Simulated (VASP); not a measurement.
All values below come from PBE GGA + U (Dudarev), VASP's PBE PAW potentials (set 64) (plane waves; VASP).

Input for VASP

File KPOINTS:
```
Automatic
0
G
  9 9 5
0 0 0
```

INCAR:
```
ALGO  =  Normal
EDIFF  =  1E-6
ENCUT  =  400
GGA  =  PE
ISIF  =  2
ISMEAR  =  1
LASPH  =  T
LCHARG  =  F
LDAU  =  T
LDAUJ  =  0 0
LDAUL  =  2 -1
LDAUPRINT  =  1
LDAUTYPE  =  2
LDAUU  =  4.0 0
LMAXMIX  =  4
LORBIT  =  10
LREAL  =  F
LWAVE  =  F
NELM  =  100
PREC  =  Accurate
SIGMA  =  0.1
SYSTEM  =  TiS2
```

File POSCAR:
```
TiS2
1
    1.7391000000    -3.0122100000     0.0000000000
    1.7391000000     3.0122100000     0.0000000000
    0.0000000000     0.0000000000     5.8140000000
Ti S
1 2
Direct
  0.0000000000   0.0000000000   0.0000000000
  0.3333330000   0.6666670000   0.2500000000
  0.6666670000   0.3333330000   0.7500000000
```

POTCAR, in this order: Ti_sv S (PBE.64 set). Program: vasp_std.

The resulting files:

OUTCAR:
```
 ion  position               nearest neighbor table
   1  0.000  0.000  0.000-   2 2.48   3 2.48   3 2.48   2 2.48   3 2.48   2 2.48
   2  0.333  0.667  0.250-   1 2.48   1 2.48   1 2.48
   3  0.667  0.333  0.750-   1 2.48   1 2.48   1 2.48
  LATTYP: Found a hexagonal cell.
 ALAT       =     3.4782003815
 C/A-ratio  =     1.6715540688
 Subroutine PRICEL returns:
 Original cell was already a primitive cell.
 Subroutine GETGRP returns: Found 12 space group operations
The static configuration has the point symmetry D_3d.
The dynamic configuration has the point symmetry D_3d.
 Subroutine INISYM returns: Found 12 space group operations
 Subroutine IBZKPT returns following result:
 Found     50 irreducible k-points:

 Following reciprocal coordinates:
            Coordinates               Weight
  0.000000  0.000000  0.000000      1.000000
  0.111111  0.000000  0.000000      6.000000
  0.222222  0.000000  0.000000      6.000000
  0.333333 -0.000000  0.000000      6.000000
  0.444444  0.000000  0.000000      6.000000
  0.111111  0.111111  0.000000      6.000000
  0.222222  0.111111  0.000000     12.000000
  0.333333  0.111111  0.000000     12.000000
  0.444444  0.111111  0.000000      6.000000
  0.222222  0.222222  0.000000      6.000000
  0.333333  0.222222  0.000000     12.000000
  0.333333  0.333333  0.000000      2.000000
  0.000000  0.000000  0.200000      2.000000
  0.111111  0.000000  0.200000      6.000000
  0.000000  0.111111  0.200000      6.000000
  0.222222  0.000000  0.200000      6.000000
  0.000000  0.222222  0.200000      6.000000
  0.333333 -0.000000  0.200000      6.000000
 -0.000000  0.333333  0.200000      6.000000
  0.444444  0.000000  0.200000      6.000000
  0.000000  0.444444  0.200000      6.000000
  0.111111  0.111111  0.200000     12.000000
...
```

### OSZICAR
```
       N       E                     dE             d eps       ncg     rms          rms(c)
DAV:   1     0.186483914080E+03    0.18648E+03   -0.10388E+04  1600   0.124E+03
DAV:   2    -0.457548761510E+01   -0.19106E+03   -0.18848E+03  1816   0.342E+02
DAV:   3    -0.219030324295E+02   -0.17328E+02   -0.17181E+02  2504   0.997E+01
DAV:   4    -0.223066137672E+02   -0.40358E+00   -0.40320E+00  2184   0.153E+01
DAV:   5    -0.223224126454E+02   -0.15799E-01   -0.15798E-01  2560   0.255E+00    0.142E+01
DAV:   6    -0.177250685508E+02    0.45973E+01   -0.40977E+01  2296   0.545E+01    0.104E+01
DAV:   7    -0.173899295498E+02    0.33514E+00   -0.12700E+01  2256   0.266E+01    0.508E+00
DAV:   8    -0.174945641570E+02   -0.10463E+00   -0.64406E+00  2152   0.187E+01    0.478E+00
DAV:   9    -0.172546042102E+02    0.23996E+00   -0.34846E+00  2288   0.139E+01    0.911E-01
DAV:  10    -0.172466205440E+02    0.79837E-02   -0.24415E-01  2104   0.358E+00    0.557E-01
DAV:  11    -0.172547816405E+02   -0.81611E-02   -0.29622E-02  2432   0.101E+00    0.662E-01
DAV:  12    -0.172467921668E+02    0.79895E-02   -0.61050E-02  2336   0.181E+00    0.752E-02
DAV:  13    -0.172471478683E+02   -0.35570E-03   -0.20321E-03  1992   0.364E-01    0.797E-02
DAV:  14    -0.172470364629E+02    0.11141E-03   -0.48870E-04  2112   0.178E-01    0.224E-02
DAV:  15    -0.172470260462E+02    0.10417E-04   -0.70350E-05  2368   0.568E-02    0.733E-03
DAV:  16    -0.172470252595E+02    0.78664E-06   -0.15637E-05  2112   0.272E-02    0.641E-03
DAV:  17    -0.172470250716E+02    0.18791E-06   -0.21986E-06  1144   0.119E-02
   1 F= -.17247025E+02 E0= -.17247111E+02  d E =0.258296E-03
```

**OUTCAR**
```
------------------------ aborting loop because EDIFF is reached ----------------------------------------
  FORCE on cell =-STRESS in cart. coord.  units (eV):
  Direction    XX          YY          ZZ          XY          YZ          ZX
  --------------------------------------------------------------------------------------
  Total       -0.5828175     -0.5828177     -0.7809149      0.0000000      0.0000000      0.0000000
  in kB      -15.3295137    -15.3295182    -20.5399540      0.0000000      0.0000000      0.0000000
  external PRESSURE =     -17.0663286 kB  Pullay stress =       0.0000000 kB
  volume of cell :       60.91
      direct lattice vectors                 reciprocal lattice vectors
     1.739100000 -3.012210000  0.000000000     0.287505031 -0.165991083  0.000000000
     1.739100000  3.012210000  0.000000000     0.287505031  0.165991083  0.000000000
     0.000000000  0.000000000  5.814000000     0.000000000  0.000000000  0.171998624
  FREE ENERGIE OF THE ION-ELECTRON SYSTEM (eV)
  ---------------------------------------------------
  free  energy   TOTEN  =       -17.2470250716 eV

  energy  without entropy=      -17.2472833679  energy(sigma->0) =      -17.24711117

 total charge

# of ion       s       p       d       tot
------------------------------------------
    1        2.191   6.188   1.590   9.968
    2        1.354   2.371   0.000   3.725
    3        1.354   2.371   0.000   3.725
--------------------------------------------------
tot          4.899  10.929   1.590  17.418
```
(Selected blocks of OUTCAR.)

**OUTCAR**
```
 val. band max:        4.9284558903   @ k =   0.0000   0.0000   0.0000

 cond. band min:       5.3665975411   @ k =   0.0000   0.4444   0.4000


 Fermi energy:         4.9720434192

 k-point     1 :       0.0000    0.0000    0.0000
  band No.  band energies     occupation
      1     -53.9626      2.00000
      2     -30.1215      2.00000
      3     -30.0960      2.00000
      4     -30.0960      2.00000
      5      -8.5289      2.00000
      6      -7.0117      2.00000
      7      -0.0818      2.00000
      8       2.3249      2.00000
      9       2.3249      2.00000
     10       4.8523      2.07067
     11       4.9284      1.66586
     12       4.9285      1.66575
     13       5.8621     -0.00000
     14       5.8621     -0.00000
     15       6.3037     -0.00000
     16       8.1135      0.00000

 k-point     2 :       0.1111    0.0000    0.0000
  band No.  band energies     occupation
      1     -53.9617      2.00000
      2     -30.1196      2.00000
      3     -30.1067      2.00000
      4     -30.0985      2.00000
      5      -8.3973      2.00000
      6      -6.9786      2.00000
      7       0.0837      2.00000
      8       2.0883      2.00000
      9       2.3586      2.00000
     10       3.9945      2.00000
     11       4.4990      2.00000
     12       4.8172      2.05090
     13       5.9589     -0.00000
     14       6.2660     -0.00000
     15       6.4847     -0.00000
     16       7.8839      0.00000

 k-point     3 :       0.2222    0.0000    0.0000
  band No.  band energies     occupation
      1     -53.9593      2.00000
      2     -30.1338      2.00000
      3     -30.1145      2.00000
      4     -30.1048      2.00000
      5      -8.0330      2.00000
      6      -6.8976      2.00000
      7       0.5484      2.00000
      8       1.6205      2.00000
      9       2.4276      2.00000
     10       2.4909      2.00000
     11       3.9227      2.00000
     12       4.3538      2.00000
     13       5.8146     -0.00000
...
```

The compound is TiS2 in the 1T layered structure. The cell was not relaxed at this level. The run is one of a series of settings (LDAU = .TRUE., LDAUJ = 0 0, LDAUL = 2 -1, LDAUTYPE = 2, LDAUU = 4.0 0 against the base run), some of them coarse on purpose.
